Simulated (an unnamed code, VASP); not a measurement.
# InAs: VASP beside the unnamed code

Wanted: the spread between two codes on one cell, functional and k mesh. The cell is generated by rule, not measured, and may not be a known phase. The structure shown is the end of the unnamed-code relaxation below.

Calculated with the unnamed code; plane waves, with VASP 6.6.1 beside it; r2SCAN.

**1. The structure**

Symmetry: I-4m2, No. 119, tetragonal system. Conventional cell: a = 4.388 Å, b = 4.388 Å, c = 6.001 Å, α = 90.00°, β = 90.00°, γ = 90.00°. In has 4 As at 2.66 Å nearest. Nearest to As lie 4 In at 2.66 Å. Farther neighbours are not listed.

Coordinates:

```cif
data_structure
_symmetry_space_group_name_H-M 'I-4m2'
_symmetry_Int_Tables_number 119
_cell_length_a 4.3880
_cell_length_b 4.3880
_cell_length_c 6.0009
_cell_angle_alpha 90.000
_cell_angle_beta 90.000
_cell_angle_gamma 90.000
_cell_volume 115.54
loop_
_atom_site_label
_atom_site_type_symbol
_atom_site_symmetry_multiplicity
_atom_site_Wyckoff_symbol
_atom_site_fract_x
_atom_site_fract_y
_atom_site_fract_z
_atom_site_occupancy
In1 In 2 a 0.00000 0.00000 0.00000 1
As1 As 2 d 0.00000 0.50000 0.75000 1
```

**2. The unnamed code: relaxation, r2SCAN**

The unnamed code runs on its default PAW (the set named soft_2) files.

This run makes the geometry at which the two programs are then compared.

Input file input.yaml:

```yaml
crystal:
  lattice:
    - [4.388, 0.0, 0.0]
    - [0.0, 4.388, 0.0]
    - [0.0, 0.0, 6.1791016218]
  atoms:
    - { symbol: In, position: [0.0, 0.0, 0.0] }
    - { symbol: As, position: [0.5, 0.0, 0.25] }
    - { symbol: In, position: [0.5, 0.5, 0.5] }
    - { symbol: As, position: [0.0, 0.5, 0.75] }
kpoints:
  mp_grid: { grid: [6, 6, 4] }
scf:
  occupations: { method: fixed }
  max_iter: 120
hamiltonian:
  xc: r2scan
output: {}
relax:
  f_tol: 0.01
  max_steps: 40
  cell: { fix: [a, b, angles] }
```

Command:

```console
$ dft run input.yaml --threads 4 --pin off --max-ram 10240MiB --backend cpu --events-out ev --progress --plain --runs-dir out
```

Numbers of over 12 decimals in the logs are rounded to 6 here.

The program printed:

```text
Engine: dft, aarch64-unknown-linux-gnu
Pseudopotentials: kind: paw
Pseudopotential: In, paw, valence charge 13, recommended cutoff 500 eV (meta_gga), In.paw
Pseudopotential: As, paw, valence charge 15, recommended cutoff 500 eV (meta_gga), As.paw
Functional definition: r2SCAN
  parameter k0 = 0.174
  parameter k1 = 0.065
  parameter a1 = 4.9479
  exchange = r2scan_x(k0 = k0, k1 = k1, a1 = a1)
  correlation = r2scan_c
Crystal: 4 atoms, lattice volume = 118.976 Å³
Basis set: ecut = 500 eV, 2987 PW (Γ), exchange–correlation on 144×144×192 points (64 copies of the dense FFT grid, shifted against one another)
Bands: 34, of which v1, the nominal top of the filled ones, is band 28 counted from 1 (27 counted from 0)
Symmetry: 16 space group operations
Space group: I-4m2 (ITA 119), of the structure as read, at distance tolerance 4.9e-5 Å
k-points: 30 of 144 (time reversal used)
Non-local potential: In, projectors of the file, l = 0: 2, l = 1: 2, l = 2: 2, l = 3: 2
Non-local potential: As, projectors of the file, l = 0: 2, l = 1: 2, l = 2: 3, l = 3: 1
PAW form: soft (Blöchl's): semilocal exchange-correlation on the pseudo side does not see the compensation charge
PAW frozen core: In, regenerated for the run's functional (the file was generated under x = pbe(κ = 0.804, μ = 0.219515), c = pbe(β = 0.066725))
PAW frozen core: As, regenerated for the run's functional (the file was generated under x = pbe(κ = 0.804, μ = 0.219515), c = pbe(β = 0.066725))
PAW one-centre angular grid: In, 590 points (default); XC on 289 of its mesh's 2783 points in the sphere
PAW one-centre angular grid: As, 590 points (default); XC on 160 Gauss nodes
Initial density: superposition of atomic densities (neutral atoms: chi_scale 0, normalization atom), corrected by the library's trained network
Initial wavefunctions: pseudopotential atomic-orbital guess
Functional: x = r2scan, c = r2scan; τ floored in thin density (d = 2e-4 eV/Å³)
SCF iter   1: F=—  HF=-20954.301250 eV  |F-HF|=—  |Δ(HF+E_count)|=         —  Δρ=5.80e-3  dr2=2.30e-2  dr2_τ=1.28e-2  ethr=1.77e-3  ⟨swp⟩=5.0  Hψ=3716  notcnv=0  defer=116
preconditioner: auto → Resta (q_TF=auto, 2.406 Å⁻¹)  ε∞=3.0  [insulator: Δε(μ)=0.020 eV  Ē_g=14.485 eV  n_scr=28 (ndim 8)  ℏωp=20.4 eV  f_vac=0.127  ε∞_Penn≈3.0]
SCF iter   2: F=—  HF=-20954.310298 eV  |F-HF|=—  |Δ(HF+E_count)|=   9.05e-3  Δρ=2.36e-3  dr2=4.69e-3  dr2_τ=1.56e-4  ethr=4.11e-5  ⟨swp⟩=2.7  Hψ=2192  notcnv=0  defer=120
SCF iter   3: F=—  HF=-20954.310710 eV  |F-HF|=—  |Δ(HF+E_count)|=   4.13e-4  Δρ=7.89e-4  dr2=8.67e-4  dr2_τ=9.72e-6  ethr=8.37e-6  ⟨swp⟩=3.0  Hψ=1565  notcnv=0  defer=120
SCF iter   4: F=—  HF=-20954.310874 eV  |F-HF|=—  |Δ(HF+E_count)|=   1.63e-4  Δρ=1.71e-4  dr2=5.76e-5  dr2_τ=1.29e-6  ethr=1.55e-6  ⟨swp⟩=2.0  Hψ=1846  notcnv=0  defer=90
automatic band count: iteration 4 solves 33 bands in place of 34: the levels show a gap, and the empty bands left out lie too high to hold charge; the band table lists the bands solved (type scf.n_extra_bands for more)
SCF iter   5: F=—  HF=-20954.310859 eV  |F-HF|=—  |Δ(HF+E_count)|=   1.44e-5  Δρ=6.92e-5  dr2=6.68e-6  dr2_τ=1.02e-7  ethr=1.03e-7  ⟨swp⟩=4.0  Hψ=2820  notcnv=0  defer=56
automatic band count: iteration 5 solves 34 bands in place of 33: the levels no longer show a gap clear of their residuals, so the SCF keeps every band
SCF iter   6: F=—  HF=-20954.310863 eV  |F-HF|=—  |Δ(HF+E_count)|=   4.05e-6  Δρ=1.23e-5  dr2=1.92e-7  dr2_τ=7.19e-9  ethr=1.19e-8  ⟨swp⟩=2.0  Hψ=1610  notcnv=0  defer=61
SCF iter   7: F=-20954.310864 eV  HF=-20954.310864 eV  |F-HF|=2.93e-9  |Δ(HF+E_count)|=   6.43e-8  Δρ=2.94e-6  dr2=1.28e-8  dr2_τ=3.98e-10  ethr=1.79e-10  ⟨swp⟩=4.4  Hψ=3380  notcnv=0
SCF 1 converged in 7 iterations: F = -20954.310864 eV  dr2 = 1.28e-8
  greatest PAW one-centre occupation: 0.999 electrons in one spin orbital (limit 2), on the As atom at site 3 (counted from 0), in its partial waves of l = 2
relax step   1: F+E_penalty+E_count = -20954.31086354 eV  Δ(F+E_penalty+E_count) = +0.000e0 eV  max|allowed force component| = 2.429e-17 eV/Å  Δτ_max = 0.0000 Å  P = -2.162 GPa  Ω = 118.976 Å³  fix = [a, b, alpha, beta, gamma]  reactions: a -2.155, b -2.155 GPa  (7 SCF iters, dr2 threshold 1.00e-7 eV, accepted)
[...]
relax step   2: F+E_penalty+E_count = -20954.33267364 eV  Δ(F+E_penalty+E_count) = -2.181e-2 eV  max|allowed force component| = 3.925e-17 eV/Å  Δτ_max = 0.0000 Å  P = -0.177 GPa  Ω = 114.432 Å³  energy of the carried Pulay correction = +4.037e-4 eV  fix = [a, b, alpha, beta, gamma]  reactions: a -0.618, b -0.618 GPa  (8 SCF iters, dr2 threshold 4.00e-7 eV, accepted)
[...]
relax step   3: F+E_penalty+E_count = -20954.33494046 eV  Δ(F+E_penalty+E_count) = -2.267e-3 eV  max|allowed force component| = 8.782e-17 eV/Å  Δτ_max = 0.0000 Å  P = -0.699 GPa  Ω = 115.544 Å³  energy of the carried Pulay correction = +3.035e-4 eV  fix = [a, b, alpha, beta, gamma]  reactions: a -1.038, b -1.038 GPa  (6 SCF iters, dr2 threshold 4.00e-7 eV, accepted)
[...]
relax step   4: F+E_penalty+E_count = -20954.33468496 eV  Δ(F+E_penalty+E_count) = +2.555e-4 eV  max|allowed force component| = 7.568e-17 eV/Å  Δτ_max = 0.0000 Å  P = -0.701 GPa  Ω = 115.544 Å³  fix = [a, b, alpha, beta, gamma]  reactions: a -1.039, b -1.039 GPa  stress off target by 2.54e-2 GPa on what of the cell is left free  SCF on the basis re-selected at this cell (its energy is not comparable with the rows above)  (5 SCF iters)
basis re-selected at this cell: Δ(F+E_penalty+E_count) = +2.555e-4 eV, ΔP = -0.002 GPa vs the last step (what re-selecting the basis moved, of the pressure what is left beyond the Pulay correction that the steps carried, after the strain that the cell walked since its last selection, with what the two solves' SCF thresholds leave and, on support functions, any second-order correction that the steps lacked; it is no measure of the basis error at this ecutwfc). The dense FFT grid was sized anew with the basis: this SCF ran on 36×36×45 points, the steps before it on 36×36×48, so part of this shift can come from that change (see relax.cell in the input reference). [rest of the remark cut]
SCF converged after 5 iterations
Free energy (F): -20954.334685 eV
Harris-Foulkes:  -20954.334685 eV  (|F-HF|=1.82e-11)
Internal energy: -20954.334685 eV  (E = F + TS)
E sigma→0 (E₀):  -20954.334685 eV
Fermi energy:    7.037875 eV
--- Per-component energies (eV) ---
  E_band       = -688.689274
  E_kinetic    = 691.135960
  E_local      = -6672.874517  (includes V_loc(G=0)·N_el)
  E_nonlocal   = -604.146665
  E_hartree    = 3221.162180
  E_xc         = -549.045127
  E_vxc        = -380.396943  (∫ρ·V_xc dr)
  E_paw        = -12065.990729  (= ΣΔE_a)
  E_vpaw       = -188.247946  (= ΣTr[D̂ρ^β])
  E_aug_tail   = 0.000001  (compensation charges beyond the density's cutoff)
  E_vtau       = 23.516368  (kinetic-family band-sum trace: ∫τ·v_τ [+ j·A + Jᵃ·Aᵃ] dr)
  E_ewald      = -4973.592064
  E_core_change = -0.983724  (= ΣΔE_core)
  E_smearing   = -0.000000  (= −TS)
  E_closure    = 0.000000  (closes the sum)
  Σ components = -20954.334685   (vs F -20954.334685, Δ=0.00e0)
--- Forces (eV/Å), atoms counted from 1 ---
  atom   1  In     0.00000000    -0.00000000    -0.00000000
  atom   2  As    -0.00000000     0.00000000    -0.00000000
  atom   3  In     0.00000000    -0.00000000    -0.00000000
  atom   4  As    -0.00000000     0.00000000    -0.00000000
  max |Σ_I F_I| component: 2.73e-16 eV/Å
--- Stress (GPa, compression-positive) ---
       -1.039273       0.000000      -0.000000
        0.000000      -1.039273      -0.000000
       -0.000000       0.000000      -0.025430
  P = ⅓ Tr σ = -0.7013 GPa (-7.013 kbar)
--- Relaxed structure (3 steps of the walk, 3 accepted, 1 SCFs on fresh bases) ---
  F+E_penalty+E_count = -20954.33468496 eV   max|allowed force component| = 7.568e-17 eV/Å   (the final SCF, on the basis selected at the relaxed cell)
  cell:  # Å, volume = 115.5439 Å³
    - [4.388, 0.0, 0]
    - [0.0, 4.388, 0]
    - [0, 0, 6.000862]
  atoms:
    - { symbol: In, position: [0, 0, 0] }
    - { symbol: As, position: [0.5, 0, 0.25] }
    - { symbol: In, position: [0.5, 0.5, 0.5] }
    - { symbol: As, position: [0, 0.5, 0.750000] }
```

Run time: 20 s. Hardware: 4 threads of Arm Neoverse V2, shared host; peak memory 0.69 GiB.

The column dr2 measures how far the density is from self-consistency, as an energy; F and HF (Harris–Foulkes) agree once it is small.

**3. VASP: single point, r2SCAN**

The same cell, functional and mesh now go to VASP, with its own data sets.

Lines of VASP's logs that name or quote its potential files are left out.

Input file INCAR:

```
SYSTEM = InAs
PREC = Accurate
ENCUT = 550
EDIFF = 1E-06
NELM = 120
ISMEAR = 0
SIGMA = 0.01
LREAL = .FALSE.
ALGO = Normal
METAGGA = R2SCAN
LASPH = .TRUE.
NBANDS = 24
LORBIT = 11
LWAVE = .FALSE.
LCHARG = .FALSE.
ISIF = 2
GGA_COMPAT = .FALSE.
LMIXTAU = .TRUE.
KPAR = 2
```

Input file POSCAR:

```
InAs
1.0
    4.3880000000      0.0000000000      0.0000000000
    0.0000000000      4.3880000000      0.0000000000
    0.0000000000      0.0000000000      6.0008624235
In As
2 2
Direct
    0.0000000000      0.0000000000      0.0000000000
    0.5000000000      0.5000000000      0.5000000000
    0.5000000000      0.0000000000      0.2500000000
    0.0000000000      0.5000000000      0.7500000000
```

Input file KPOINTS:

```
Automatic mesh
0
Gamma
6 6 4
0 0 0
```

Potentials, in the order of the species: In_d and As (PBE family, release 64).

Command:

```console
$ mpirun -np 2 vasp_std
```

The program printed:

```text
[banner, memory and clock lines left out]
running    2 mpi-ranks, on    1 nodes
 distrk:  each k-point on    1 cores,    2 groups
 distr:  one band on    1 cores,    1 groups

 POSCAR found type information on POSCAR InAs
 POSCAR found :  2 types and       4 ions
|                                                                             |
|               ----> ADVICE to this user running VASP <----                  |
|                                                                             |
|     You enforced a specific xc type in the INCAR file but a different       |
|     [... a line on the potential file left out ...]
|     I HOPE YOU KNOW WHAT YOU ARE DOING!                                     |
|                                                                             |

 LDA part: xc-table for (None), standard interpolation
 POSCAR, INCAR and KPOINTS ok, starting setup
 FFT: planning ... GRIDC
 FFT: planning ... GRID_SOFT
 FFT: planning ... GRID
 WAVECAR not read
 entering main loop
       N       E                     dE             d eps       ncg     rms          rms(c)
DAV:   1     0.241120470625E+03    0.24112E+03   -0.17330E+04  1440   0.174E+03
DAV:   2    -0.543047817410E+02   -0.29543E+03   -0.28879E+03  1512   0.408E+02
DAV:   3    -0.818723453377E+02   -0.27568E+02   -0.27172E+02  1848   0.141E+02
DAV:   4    -0.828548425845E+02   -0.98250E+00   -0.98192E+00  1664   0.294E+01
DAV:   5    -0.829158033570E+02   -0.60961E-01   -0.60957E-01  2584   0.600E+00    0.823E+00
DAV:   6    -0.783203324924E+02    0.45955E+01   -0.37710E+00  1760   0.372E+01    0.414E+00
DAV:   7    -0.750511889946E+02    0.32691E+01   -0.94065E-01  1488   0.100E+01    0.169E+00
DAV:   8    -0.759738856308E+02   -0.92270E+00   -0.12024E+00  1464   0.809E+00    0.166E+00
DAV:   9    -0.760063389298E+02   -0.32453E-01   -0.81742E-02  1736   0.238E+00    0.101E+00
DAV:  10    -0.760245743465E+02   -0.18235E-01   -0.33846E-02  1672   0.159E+00    0.637E-01
DAV:  11    -0.760984430388E+02   -0.73869E-01   -0.56380E-02  1440   0.183E+00    0.195E-01
DAV:  12    -0.760969926694E+02    0.14504E-02   -0.39392E-03  1640   0.537E-01    0.333E-01
DAV:  13    -0.760853105295E+02    0.11682E-01   -0.63166E-03  1520   0.743E-01    0.350E-01
DAV:  14    -0.760978065400E+02   -0.12496E-01   -0.94805E-03  1456   0.747E-01    0.619E-02
DAV:  15    -0.760998445956E+02   -0.20381E-02   -0.87558E-04  1672   0.235E-01    0.724E-02
DAV:  16    -0.761006988351E+02   -0.85424E-03   -0.26423E-04  1552   0.141E-01    0.383E-02
DAV:  17    -0.761008565063E+02   -0.15767E-03   -0.23724E-04  1552   0.133E-01    0.202E-02
DAV:  18    -0.761008427960E+02    0.13710E-04   -0.78003E-05  1504   0.694E-02    0.153E-02
DAV:  19    -0.761009000329E+02   -0.57237E-04   -0.24374E-05  1824   0.481E-02    0.862E-03
DAV:  20    -0.761009165086E+02   -0.16476E-04   -0.44620E-06  1400   0.261E-02    0.105E-02
DAV:  21    -0.761009247743E+02   -0.82657E-05   -0.82481E-06  1328   0.210E-02    0.941E-03
DAV:  22    -0.761009266453E+02   -0.18710E-05   -0.32181E-06  1280   0.232E-02    0.830E-03
DAV:  23    -0.761009266552E+02   -0.99626E-08   -0.21885E-06  1272   0.126E-02
   1 F= -.76100927E+02 E0= -.76100927E+02  d E =-.137679E-13
```

OUTCAR, selected parts (step 3):

```text
ion  position               nearest neighbor table
   1  0.000  0.000  0.000-   3 2.66   4 2.66   4 2.66   3 2.66
   2  0.500  0.500  0.500-   3 2.66   4 2.66   3 2.66   4 2.66
   3  0.500  0.000  0.250-   1 2.66   2 2.66   2 2.66   1 2.66
   4  0.000  0.500  0.750-   1 2.66   2 2.66   1 2.66   2 2.66

  LATTYP: Found a simple tetragonal cell.
 ALAT       =     4.3880000000
 C/A-ratio  =     1.3675620838

 Subroutine GETGRP returns: Found  8 space group operations
 (whereof  8 operations were pure point group operations)

The static configuration has the point symmetry D_2d.

 Found     30 irreducible k-points:

   k-points           NKPTS =     30   k-points in BZ     NKDIM =     30   number of bands    NBANDS=     24

   dimension x,y,z NGX =    36 NGY =   36 NGZ =   48
   dimension x,y,z NGXF=    72 NGYF=   72 NGZF=   96

   ENCUT  =  550.0 eV  40.42 Ry    6.36 a.u.   8.39  8.39 11.47*2*pi/ulx,y,z

   NELECT =      36.0000    total number of electrons

 k-points in reciprocal lattice and weights: Automatic mesh
   0.00000000  0.00000000  0.00000000       0.007
   0.16666667  0.00000000  0.00000000       0.028
   0.33333333  0.00000000  0.00000000       0.028
   0.50000000  0.00000000  0.00000000       0.014
   0.16666667  0.16666667  0.00000000       0.028
   0.33333333  0.16666667  0.00000000       0.056
   0.50000000  0.16666667  0.00000000       0.028
   0.33333333  0.33333333  0.00000000       0.028
   0.50000000  0.33333333  0.00000000       0.028
[...]
0.50000000  0.33333333  0.50000000       0.028
   0.50000000  0.50000000  0.50000000       0.007

 average (electrostatic) potential at core
       1-102.5926       2-102.5926       3 -54.5483       4 -54.5483

 E-fermi :   3.8890

 k-point     1 :       0.0000    0.0000    0.0000
  band No.  band energies     occupation
    ...
     14       1.4705      2.00000
     15       1.4705      2.00000
     16       3.7839      2.00000
     17       3.7839      2.00000
     18       3.8353      2.00000
     19       3.9357      0.00000
     20       5.6261      0.00000
     21       5.9733      0.00000
     22       8.0428      0.00000
     23       8.1136      0.00000
    ...

 k-point     2 :       0.1667    0.0000    0.0000
  band No.  band energies     occupation
    ...
     14       0.9502      2.00000
     15       1.6361      2.00000
     16       1.9141      2.00000
     17       3.4229      2.00000
     18       3.6725      2.00000
     19       5.3235      0.00000
     20       5.9227      0.00000
     21       7.0712      0.00000
     22       8.0781      0.00000
     23       8.2850      0.00000
    ...

 k-point     3 :       0.3333    0.0000    0.0000
  band No.  band energies     occupation
    ...
     14       0.1962      2.00000
     15       0.6616      2.00000
     16       2.0933      2.00000
     17       2.2949      2.00000
     18       3.3069      2.00000
     19       6.2072      0.00000
     20       6.3108      0.00000
     21       8.5242      0.00000
     22       8.7891      0.00000
     23       9.0474      0.00000
    ...

  Total       -0.7515823     -0.7515823     -0.0181959      0.0000000      0.0000000      0.0000000
  in kB      -10.4217401    -10.4217401     -0.2523112      0.0000000      0.0000000      0.0000000
  external PRESSURE =      -7.0319305 kB  Pullay stress =       0.0000000 kB

  energy-cutoff  :      550.00
  volume of cell :      115.54
      direct lattice vectors                 reciprocal lattice vectors
     4.388000000  0.000000000  0.000000000     0.227894257  0.000000000  0.000000000
     0.000000000  4.388000000  0.000000000     0.000000000  0.227894257  0.000000000
     0.000000000  0.000000000  6.000862424     0.000000000  0.000000000  0.166642714

 POSITION                                       TOTAL-FORCE (eV/Angst)
 -----------------------------------------------------------------------------------
      0.00000      0.00000      0.00000         0.000000      0.000000      0.000000
      2.19400      2.19400      3.00043        -0.000000     -0.000000     -0.000000
      2.19400      0.00000      1.50022        -0.000000     -0.000000      0.000000
      0.00000      2.19400      4.50065        -0.000000     -0.000000      0.000000
 -----------------------------------------------------------------------------------
    total drift:                                0.000000      0.000000      0.000000

  FREE ENERGIE OF THE ION-ELECTRON SYSTEM (eV)
  ---------------------------------------------------
  free  energy   TOTEN  =       -76.1009266552 eV

  energy  without entropy=      -76.1009266552  energy(sigma->0) =      -76.10092666

 total charge
# of ion       s       p       d       tot
------------------------------------------
    1        0.835   0.720   9.886  11.440
    2        0.835   0.720   9.886  11.440
    3        1.217   1.586   0.020   2.823
    4        1.217   1.586   0.020   2.823
--------------------------------------------------
tot          4.104   4.611  19.812  28.527

[... 3 further parts left out ...]
```

The run ends at a pressure of -0.70 GPa.

**4. Differences**

Known differences besides the potentials themselves: VASP keeps PBE cores, the unnamed code makes them for the functional; fixed occupations in the unnamed code, narrow Gaussian smearing in VASP; the data sets hold 56 valence electrons in the unnamed code (on its default PAW (the set named soft_2) files) and 36 in VASP; the cutoff is 500 eV in the unnamed code and 550 eV in VASP; the unnamed code's pressure holds a Pulay correction, VASP's none. Total energies have different zeros and are not compared.

Both answers:

```
              quantity  unnamed  VASP  difference
        pressure (GPa)   -0.70  -0.70        0.00
gap on the k mesh (eV)   0.098  0.100      -0.003
```

A gap on the mesh is an upper bound, since the band edges may lie between its points.

**5. Outcome**

| Property | Result |
| --- | --- |
| difference in gap on the k mesh (single point, r2SCAN) | -0.0025 eV |

In words: The difference in gap on the k mesh is -0.0025 eV (single point, r2SCAN), within the 0.08 eV picked in this series as the mark of a large difference. The data sets hold unlike numbers of valence electrons (56 in the unnamed code and 36 in VASP), so part of the differences may come from the potentials. How closely two codes agree says nothing of how well the functional describes the real material.

[Lines on the potential files, build, host, timing and source positions are cut from VASP's logs without a mark.]

[Logs are printed without paths, hosts, clocks, repeated set-up lines and the standing remarks that a program may print on its own settings, such as how far it seeks lower states.]

[Hosts, paths, dates, database ids (printed as entryN), source tags and the programs' standing remarks are cut or masked in the printed files.]

[VASP runs that did not converge can be left out without a line of their own.]
